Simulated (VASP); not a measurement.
Computed with PBEsol GGA, VASP's PBE PAW potentials (set 64) (plane waves; VASP 6.6.1). For the first row: Run with 400 eV cut-off, 11×11×11 Γ-centred mesh, tetrahedra with Blöchl corrections, potentials Ba_sv Si Pt.

```json
[
 {"system": "BaSi3Pt (space group I4mm)", "energy (eV/atom)": "-5.9497"},
 {"system": "Ba (bcc)", "energy (eV/atom)": "-2.1495"},
 {"system": "Si (diamond)", "energy (eV/atom)": "-5.7459"},
 {"system": "Pt (fcc)", "energy (eV/atom)": "-6.9625"}
]
```

The references are the elements' solids at the same level; no temperature or zero-point terms are added.    Spin-orbit coupling is left out throughout; much of its effect on the total energies cancels in the formation energy.

What is the formation energy per atom of BaSi3Pt?

The references average (1×(-2.1495) + 3×(-5.7459) + 1×(-6.9625))/5 = -5.2699 eV, so the formation energy is -5.9497 − (-5.2699) = -0.680 eV/atom.
